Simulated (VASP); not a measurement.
VASP runs on Tl share one base input (LDA (Ceperley-Alder, Perdew-Zunger), plane waves, VASP's LDA PAW potentials (set 64)) and change the settings named in each case.

POSCAR:
```
Tl
1
    3.5893390000     0.0000000000     0.0000000000
    1.7946690000    11.9365580000     0.0000000000
    0.0000000000     0.0000000000    22.5567000000
Tl
12
Direct
  0.6807870000   0.0967600000   0.3753610000
  0.9138330000   0.6306680000   0.3103290000
  0.5416580000   0.3750160000   0.3211680000
  0.8199150000   0.8185030000   0.4295530000
  0.2146950000   0.0289440000   0.5054200000
  0.4477410000   0.5628520000   0.4403880000
  0.0755660000   0.3072000000   0.4512270000
  0.3538230000   0.7506870000   0.5596120000
  0.7486030000   0.9611280000   0.6354790000
  0.9816490000   0.4950360000   0.5704510000
  0.6094740000   0.2393850000   0.5812860000
  0.8877310000   0.6828710000   0.6896710000
```

**KPOINTS**
```
Regular mesh
0
Gamma
 5 5 1
```

**INCAR**
```
SYSTEM = Tl
PREC = Accurate; ENCUT = 300; LREAL = .FALSE.
LASPH = .TRUE.
EDIFF = 1E-6; NELM = 100; ALGO = Normal
LMAXMIX = 4
ISMEAR = 0; SIGMA = 0.05
ISIF = 2
LWAVE = .FALSE.; LCHARG = .FALSE.
```

POTCAR, in this order: Tl_d (LDA.64 set). Program: vasp_std.

```tsv
change	E(σ→0) (eV/atom)	largest force (eV/Å)	−TS (eV)
base run	-2.6316	0.654	-0.0134
KPOINTS 6×6×1 Γ-centred mesh	-2.6181	0.655	-0.0130
KPOINTS 5×5×1 Γ-centred mesh shifted by (0.5, 0, 0)	-2.6009	0.555	-0.0183
SIGMA = 0.1, KPOINTS 6×6×1 Γ-centred mesh	-2.6181	0.652	-0.0515
ENCUT = 600	-2.6288	(withheld)	-0.0134
ISMEAR = 1, SIGMA = 0.2	-2.6320	0.651	0.0066
```

### Question
One entry is withheld; supply it.

### Answer

- ENCUT = 600, largest force (eV/Å): 0.653

Energies of different potentials or functionals have different zeros.  The cell holds a wide vacuum, so values per volume refer to the whole cell. Unless said otherwise, spin-orbit coupling is left out, though it shifts the bands of the heavy elements here.

Left out are runs that ran out of time, are held back, or changed the cell or the kind of run, fixed moments of cells without a moment, rows past the twelfth, gaps on odd meshes, pressures of charged cells and columns that move by less than the noise.

The cell is a sheet or thin cut with vacuum, built from a database entry that may be metastable or hypothetical. The 5×5×1 mesh is too coarse for this metal: shifting it changes the energy and the largest force far more than doubling the cutoff does, so neither is converged in k-points.
